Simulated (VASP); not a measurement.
BaF₂ (fluorite), at 0.96 of the tabulated volume:

```
BaF2
1.0
    0.00000     3.05810     3.05810
    3.05810     0.00000     3.05810
    3.05810     3.05810     0.00000
Ba F
1 2
Cartesian
  0.00000   0.00000   0.00000
  1.52905   1.52905   1.52905
  4.58715   4.58715   4.58715
```

The lowest empty band near Γ, direction [100], from PBE with spin-orbit coupling in VASP (PAW); its two spin partners are averaged. The gap over the points computed is 6.93 eV, and the next band on that side lies 2.38 eV away at the edge.

Numerical set-up: 520 eV cut-off, 7×7×7 Γ-centred mesh, Gaussian smearing of 0.050 eV, potentials Ba_sv F.

| distance from the edge in k (1/Å) | distance in energy (meV) |
|---|---|
| 0.025 | 4.9 |
| 0.035 | 9.6 |
| 0.050 | 19.6 |
| 0.070 | 38.4 |

Problem. Fit E(1 + αE) = ħ²k²/2m* (ħ²/2m0 = 3.810 eV Å²) and predict the row at 0.095 1/Å.

Solution. The rows don't resolve α, so a parabola serves: the electron mass is m* = 0.486 m0, and so 70.7 meV. The run gave 70.4 meV, -0.3 meV from the fit.

Left out are points under 3 meV from the edge, since the levels carry 0.1 meV, and points farther than half the way to the next band.

The compound is BaF2 in the fluorite structure. The cell was not relaxed at this level.
